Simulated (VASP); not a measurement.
Bulk InAs (zinc blende) strained as in a (110) film, without surfaces or vacuum: uniaxial in-plane strain along [001], the other in-plane axis held fixed, normal axis and ions relaxed with PBEsol. Gaps from mBJ in VASP (PAW), over mesh and path in the film cell's folded zone.

Unless said otherwise, spin-orbit coupling is left out, though it shifts the bands of the heavy elements here.

```json
[
 {"strain (%)": "-1", "gap (eV)": "0.578"},
 {"strain (%)": "+1", "gap (eV)": "0.550"}
]
```

**Question.** Take the line through the two rows and predict the gap at -2 %.

**Answer.** The slope is -0.014 eV per cent, which gives 0.564 + (-0.014)(-2) = 0.59 eV. The run gave 0.56 eV, -0.03 eV from the line.

The compound is InAs in the zinc blende structure.
